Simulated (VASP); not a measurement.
# TlReO3 (Pm-3m) in VASP: single point with PBEsol

Aim: the single point of TlReO3 with PBEsol.

Everything below comes from runs of VASP 6.6.1. Logs are shortened: lines on timing, memory, paths and dates and some standing lists are left out, and cuts for length are marked.

**1. Starting point**

The structure is cubic, space group Pm-3m (No. 221). Conventional cell: a = 3.939 Å, b = 3.939 Å, c = 3.939 Å, α = 90.00°, β = 90.00°, γ = 90.00°. Tl (site symmetry m-3m) is surrounded by 12 O at 2.79 Å. Around Re (site symmetry m-3m) lie 6 O at 1.97 Å. O (site symmetry 4/mmm) has 2 Re at 1.97 Å as nearest neighbours.

The cell was built by a generator and needn't be a form met in nature.

**2. Single point, PBEsol**

INCAR

```
SYSTEM = TlReO3
PREC = Accurate
ENCUT = 520
EDIFF = 1E-6
ISMEAR = 0
SIGMA = 0.08
LREAL = .False.
LASPH = .True.
NELM = 80
ALGO = Normal
ISIF = 2
LWAVE = .False.
LCHARG = .False.
GGA = PS
NBANDS = 27
```

KPOINTS

```
Automatic mesh
0
Gamma
  6 6 6
  0 0 0
```

POSCAR

```
TlReO3
1.0
    0.0000000000     -3.9391898500      0.0000000000
    0.0000000000      0.0000000000      3.9391898500
   -3.9391898500      0.0000000000      0.0000000000
Tl Re O
1 1 3
Direct
    0.0000000000      0.0000000000      0.0000000000
    0.5000000000      0.5000000000      0.5000000000
    0.5000000000      0.5000000000      0.0000000000
    0.5000000000      0.0000000000      0.5000000000
    0.0000000000      0.5000000000      0.5000000000
```

Potentials or basis: VASP PAW PBE potentials, release 64 (Tl_d, Re, O).

The run is started by

```bash
$ cat potpaw_PBE.64/Tl_d/POTCAR potpaw_PBE.64/Re/POTCAR potpaw_PBE.64/O/POTCAR > POTCAR
$ mpirun -np 1 vasp_std > vasp.out
```

OUTCAR:

```text
SYSTEM = TlReO3
   PREC = Accurate
   ENCUT = 520
   EDIFF = 1E-6
   ISMEAR = 0
   LREAL = .False.
   LASPH = .True.
   NELM = 80
   ISIF = 2
   GGA = PS

 ion  position               nearest neighbor table
   1  0.000  0.000  0.000-   3 2.79   4 2.79   5 2.79   4 2.79   5 2.79   3 2.79   5 2.79   5 2.79
                             3 2.79   4 2.79   4 2.79   3 2.79   2 3.41   2 3.41   2 3.41   2 3.41
   2  0.500  0.500  0.500-   3 1.97   4 1.97   5 1.97   3 1.97   4 1.97   5 1.97   1 3.41   1 3.41
                             1 3.41   1 3.41   1 3.41   1 3.41   1 3.41   1 3.41
   3  0.500  0.500  0.000-   2 1.97   2 1.97   1 2.79   1 2.79   1 2.79   1 2.79
   4  0.500  0.000  0.500-   2 1.97   2 1.97   1 2.79   1 2.79   1 2.79   1 2.79
   5  0.000  0.500  0.500-   2 1.97   2 1.97   1 2.79   1 2.79   1 2.79   1 2.79

  LATTYP: Found a simple cubic cell.
 ALAT       =     3.9391898500

  Lattice vectors:

 A1 = (   0.0000000000,  -3.9391898500,   0.0000000000)
 A2 = (   0.0000000000,   0.0000000000,   3.9391898500)
 A3 = (  -3.9391898500,   0.0000000000,   0.0000000000)

Analysis of symmetry for initial positions (statically):
=====================================================================
 Subroutine PRICEL returns:
 Original cell was already a primitive cell.

 Routine SETGRP: Setting up the symmetry group for a
 simple cubic supercell.

 Subroutine GETGRP returns: Found 48 space group operations
 (whereof 48 operations were pure point group operations)
 out of a pool of 48 trial point group operations.

The static configuration has the point symmetry O_h .

Analysis of symmetry for dynamics (positions and initial velocities):
=====================================================================
 Subroutine PRICEL returns:
 Original cell was already a primitive cell.

 Routine SETGRP: Setting up the symmetry group for a
 simple cubic supercell.

 Subroutine GETGRP returns: Found 48 space group operations
 (whereof 48 operations were pure point group operations)
 out of a pool of 48 trial point group operations.

The dynamic configuration has the point symmetry O_h .

 Subroutine INISYM returns: Found 48 space group operations
 (whereof 48 operations are pure point group operations),
 and found     1 'primitive' translations

----------------------------------------------------------------------------------------

                                     Primitive cell

  volume of cell :      61.1253

  direct lattice vectors                    reciprocal lattice vectors
     0.000000000 -3.939189850  0.000000000     0.000000000 -0.253859306  0.000000000
     0.000000000  0.000000000  3.939189850     0.000000000  0.000000000  0.253859306
    -3.939189850  0.000000000  0.000000000    -0.253859306  0.000000000  0.000000000

  length of vectors
     3.939189850  3.939189850  3.939189850     0.253859306  0.253859306  0.253859306

  position of ions in fractional coordinates (direct lattice)
     0.000000000  0.000000000  0.000000000
     0.500000000  0.500000000  0.500000000
     0.500000000  0.500000000  0.000000000
     0.500000000  0.000000000  0.500000000
     0.000000000  0.500000000  0.500000000

  ion indices of the primitive-cell ions
   primitive index   ion index
                 1           1
                 2           2
                 3           3
                 4           4
                 5           5

----------------------------------------------------------------------------------------

 KPOINTS: Automatic mesh

Automatic generation of k-mesh.
 Grid dimensions read from file:
 generate k-points for:    6    6    6

 Generating k-lattice:

  Cartesian coordinates                     Fractional coordinates (reciprocal lattice)
     0.000000000 -0.042309884  0.000000000     0.166666667  0.000000000  0.000000000
     0.000000000  0.000000000  0.042309884     0.000000000  0.166666667  0.000000000
    -0.042309884  0.000000000  0.000000000     0.000000000  0.000000000  0.166666667

  Length of vectors
     0.042309884  0.042309884  0.042309884

  Shift w.r.t. Gamma in fractional coordinates (k-lattice)
     0.000000000  0.000000000  0.000000000

 Subroutine IBZKPT returns following result:
 ===========================================

 Found     20 irreducible k-points:

 Following reciprocal coordinates:
            Coordinates               Weight
  0.000000  0.000000  0.000000      1.000000
  0.166667  0.000000  0.000000      6.000000
  0.333333  0.000000  0.000000      6.000000
  0.500000  0.000000  0.000000      3.000000
  0.166667  0.166667  0.000000     12.000000
  0.333333  0.166667  0.000000     24.000000
[... 12 lines left out ...]
  0.500000  0.500000  0.333333      6.000000
  0.500000  0.500000  0.500000      1.000000
   k-points           NKPTS =     20   k-points in BZ     NKDIM =     20   number of bands    NBANDS=     27
   number of dos      NEDOS =    301   number of ions     NIONS =      5
   total plane-waves  NPLWV =  27000
   dimension x,y,z NGX =    30 NGY =   30 NGZ =   30
   dimension x,y,z NGXF=    60 NGYF=   60 NGZF=   60
   ions per type =               1   1   3
   NGX,Y,Z   is equivalent  to a cutoff of  12.66, 12.66, 12.66 a.u.
   NGXF,Y,Z  is equivalent  to a cutoff of  25.32, 25.32, 25.32 a.u.
 SYSTEM =  TlReO3
   PREC   = accura    normal or accurate (medium, high low for compatibility)
   ISTART =      0    job   : 0-new  1-cont  2-samecut
   ICHARG =      2    charge: 1-file 2-atom 10-const
   ISPIN  =      1    spin polarized calculation?
   LNONCOLLINEAR =      F non collinear calculations
   LSORBIT =      F    spin-orbit coupling
   LASPH  =      T    aspherical Exc in radial PAW
   ENCUT  =  520.0 eV  38.22 Ry    6.18 a.u.   7.32  7.32  7.32*2*pi/ulx,y,z
   NELM   =     80;   NELMIN=  2; NELMDL= -5     # of ELM steps
   EDIFF  = 0.1E-05   stopping-criterion for ELM
   LREAL  =      F    real-space projection
   EDIFFG = 0.1E-04   stopping-criterion for IOM
   NSW    =      0    number of steps for IOM
   IBRION =     -1    ionic relax: 0-MD 1-quasi-New 2-CG
   NFREE  =      0    steps in history (QN), initial steepest desc. (CG)
   ISIF   =      2    stress and relaxation
   ISYM   =      2    0-nonsym 1-usesym 2-fastsym
   POTIM  = 0.5000    time-step for ionic-motion
   TEBEG  =    0.0;   TEEND  =   0.0 temperature during run
   PSTRESS=    0.0 pullay stress
   NELECT =      38.0000    total number of electrons
   NUPDOWN=      -1.0000    fix difference up-down
   EMIN   =  10.00;   EMAX   =-10.00  energy-range for DOS
   EFERMI =   0.00;   METHOD = LEGACY
   ISMEAR =     0;   SIGMA  =   0.08  broadening in eV -4-tet -1-fermi 0-gaus
   EFERMI_NEDOS =   21; number of points for ismear=-14 and -15
   IALGO  =     38    algorithm
   IMIX   =      4    mixing-type and parameters
     AMIX     =   0.40;   BMIX     =  1.00
     AMIX_MAG =   1.60;   BMIX_MAG =  1.00
  volume/ion in A,a.u.               =      12.23        82.50
  Fermi-wavevector in a.u.,A,eV,Ry     =   1.397212  2.640349 26.561330  1.952203
  Thomas-Fermi vector in A             =   2.520491
   LORBIT       =      0    0 simple, 1 ext, 2 COOP (PROOUT), +10 PAW based schemes
   GGA     = PS    functional components
   LHFCALC =     F    Hartree Fock is set to
   AEXX    =    0.0000 exact exchange contribution
   IVDW    =     0    specifies the selected vdW correction
   LEPSILON=     F    determine dielectric tensor
   LRPA    =     F    only Hartree local field effects (RPA)
 non-spin polarized calculation
 Gauss-broadening in eV      SIGMA  =   0.08
  energy-cutoff  :      520.00
  volume of cell :       61.13
 maximum number of plane-waves:      1664
 NGX is ok and might be reduce to    30
   NGX = 15   NGY = 15   NGZ = 15

 number of electron      37.9999993 magnetization

 Free energy of the ion-electron system (eV)
  ---------------------------------------------------
  ext. energy  EPLUGINS =         0.00000000
  ---------------------------------------------------
  free energy    TOTEN  =       -37.60751977 eV

  energy without entropy =      -37.59118279  energy(sigma->0) =      -37.59935128

 E-fermi :   6.9842     XC(G=0): -12.1194

 val. band max:        6.9681648134   @ k =   0.5000   0.3333   0.0000
 cond. band min:       7.0040898638   @ k =   0.3333   0.3333   0.0000
 fundamental gap:      0.0359250504
 Fermi energy:         6.9842156423

 k-point     1 :       0.0000    0.0000    0.0000
  band No.  band energies     occupation
      1     -13.8348      2.00000
      2     -12.7462      2.00000
      3     -12.7462      2.00000
      4      -3.6823      2.00000
      5      -3.6823      2.00000
      6      -3.6177      2.00000
[... 19 lines left out ...]
     26      14.6337      0.00000
     27      14.8162      0.00000

 k-point     2 :       0.1667    0.0000    0.0000
  band No.  band energies     occupation
      1     -13.7119      2.00000
      2     -12.7356      2.00000
      3     -12.6471      2.00000
      4      -3.7317      2.00000
      5      -3.6690      2.00000
      6      -3.6690      2.00000
[... 19 lines left out ...]
     26      14.4192      0.00000
     27      15.5217      0.00000

 k-point     3 :       0.3333    0.0000    0.0000
  band No.  band energies     occupation
      1     -13.4940      2.00000
      2     -12.7140      2.00000
      3     -12.3762      2.00000
      4      -3.8293      2.00000
      5      -3.7666      2.00000
      6      -3.7666      2.00000
[... 474 lines left out ...]
      1     -12.3707      2.00000
      2     -12.0972      2.00000
      3     -12.0972      2.00000
      4      -3.6295      2.00000
      5      -3.6295      2.00000
      6      -3.5929      2.00000
[... 19 lines left out ...]
     26      14.6473      0.00000
     27      16.7898      0.00000

 k-point    20 :       0.5000    0.5000    0.5000
  band No.  band energies     occupation
      1     -12.0960      2.00000
      2     -12.0960      2.00000
      3     -12.0960      2.00000
      4      -3.5300      2.00000
      5      -3.5300      2.00000
      6      -3.5300      2.00000
[... 19 lines left out ...]
     26      14.6499      0.00000
     27      16.4551      0.00000

------------------------ aborting loop because EDIFF is reached ----------------------------------------

  FORCE on cell =-STRESS in cart. coord.  units (eV):
  Direction    XX          YY          ZZ          XY          YZ          ZX
  --------------------------------------------------------------------------------------
  -------------------------------------------------------------------------------------
  Total        0.9015633      0.9015633      0.9015633      0.0000000     -0.0000000     -0.0000000
  in kB       23.6312157     23.6312157     23.6312157      0.0000000     -0.0000000     -0.0000000
  external PRESSURE =      23.6312157 kB  Pullay stress =       0.0000000 kB

 VOLUME and BASIS-vectors are now :
 -----------------------------------------------------------------------------
  energy-cutoff  :      520.00
  volume of cell :       61.13
      direct lattice vectors                 reciprocal lattice vectors
     0.000000000 -3.939189850  0.000000000     0.000000000 -0.253859306  0.000000000
     0.000000000  0.000000000  3.939189850     0.000000000  0.000000000  0.253859306
    -3.939189850  0.000000000  0.000000000    -0.253859306  0.000000000  0.000000000

 POSITION                                       TOTAL-FORCE (eV/Angst)
 -----------------------------------------------------------------------------------
      0.00000      0.00000      0.00000         0.000000      0.000000      0.000000
     -1.96959     -1.96959      1.96959         0.000000      0.000000      0.000000
      0.00000     -1.96959      1.96959         0.000000      0.000000      0.000000
     -1.96959     -1.96959      0.00000         0.000000      0.000000      0.000000
     -1.96959      0.00000      1.96959         0.000000      0.000000      0.000000
 -----------------------------------------------------------------------------------
    total drift:                                0.000000     -0.000000      0.000000

  FREE ENERGIE OF THE ION-ELECTRON SYSTEM (eV)
  ---------------------------------------------------
  free  energy   TOTEN  =       -37.6075197685 eV

  energy  without entropy=      -37.5911827861  energy(sigma->0) =      -37.59935128
```

Wall time 21 s (1 thread of Intel Xeon Platinum 8488C (Sapphire Rapids), shared host); peak memory 0.19 GiB.

Results:

* Free energy: -37.6075 eV
* Pressure: 2.4 GPa
* Band gap on the k mesh: none (metal or under the smearing width)

Levels at points of the mesh, in eV from the Fermi level:
| k point | band 16 | band 17 | band 18 | band 19 | band 20 | band 21 | band 22 | band 23 |
| --- | --- | --- | --- | --- | --- | --- | --- | --- |
| (0.00, 0.00, 0.00) | -3.76 | -3.76 | -3.76 | -2.39 | -2.39 | -2.39 | 1.40 | 1.40 |
| (0.50, 0.00, 0.00) | -3.56 | -3.56 | -2.43 | -0.82 | 0.56 | 0.56 | 1.41 | 2.22 |
| (0.50, 0.50, 0.00) | -5.06 | -2.73 | -1.98 | 0.59 | 0.59 | 1.82 | 2.59 | 4.45 |
| (0.50, 0.50, 0.50) | -2.81 | -2.81 | -2.81 | 1.42 | 1.42 | 1.42 | 6.23 | 6.23 |

Caveat: the PAW data sets were made with another functional, which shifts forces and pressure a little.
